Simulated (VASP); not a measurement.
These are PBE GGA, VASP's PBE PAW potentials (set 64) (plane waves; VASP 6.6.1) values and carry that method's errors.

Input for VASP

**POSCAR**
```
MnO
4.440
  1.0000000000   0.5000000000   0.5000000000
  0.5000000000   1.0000000000   0.5000000000
  0.5000000000   0.5000000000   1.0000000000
Mn O
2 2
direct
  0.0000000000   0.0000000000   0.0000000000
  0.5000000000   0.5000000000   0.5000000000
  0.2500000000   0.2500000000   0.2500000000
  0.7500000000   0.7500000000   0.7500000000
```

### KPOINTS
```
Automatic mesh
0
Gamma
7 7 7
0 0 0
```

### INCAR
```
! general
SYSTEM   =  MnO
PREC     =  Accurate
ENCUT    =  520
LREAL    =  .False.
LASPH    =  .True.

! electronic loop
EDIFF    =  1E-6
NELM     =  100
ALGO     =  Normal
LMAXMIX  =  4

! smearing
ISMEAR   =  0
SIGMA    =  0.05

! functional
GGA      =  PE

! spin
ISPIN    =  2
MAGMOM   =  5.0 -5.0 0.0 0.0

! ions
ISIF     =  2

! output
LWAVE    =  .False.
LCHARG   =  .False.
LORBIT   =  10
```

POTCAR, in this order: Mn_pv O (PBE.64 set). Program: vasp_std.

Task: Predict the energy per atom (σ→0), cell moment.

Result: 
| Item | Result |
|---|---|
| energy per atom (σ→0) | -8.277 eV/atom |
| cell moment | 0.00 μB |

### OSZICAR
```
...
DAV:   9    -0.331055280105E+02    0.21108E-01   -0.10187E-01  5508   0.417E+00    0.102E+00
DAV:  10    -0.331095864133E+02   -0.40584E-02   -0.34552E-02  4734   0.125E+00    0.380E-01
DAV:  11    -0.331094496294E+02    0.13678E-03   -0.27542E-03  4940   0.391E-01    0.989E-02
DAV:  12    -0.331096099355E+02   -0.16031E-03   -0.66188E-05  4328   0.798E-02    0.382E-02
DAV:  13    -0.331096314796E+02   -0.21544E-04   -0.24362E-05  4678   0.449E-02    0.134E-02
DAV:  14    -0.331096342594E+02   -0.27798E-05   -0.37396E-06  3841   0.202E-02    0.731E-03
DAV:  15    -0.331096343497E+02   -0.90317E-07   -0.89785E-07  2276   0.786E-03
   1 F= -.33109634E+02 E0= -.33109634E+02  d E =-.177987E-27  mag=     0.0000
```

The compound is MnO in the rock salt, AFM-II order structure. The cell was not relaxed at this level.
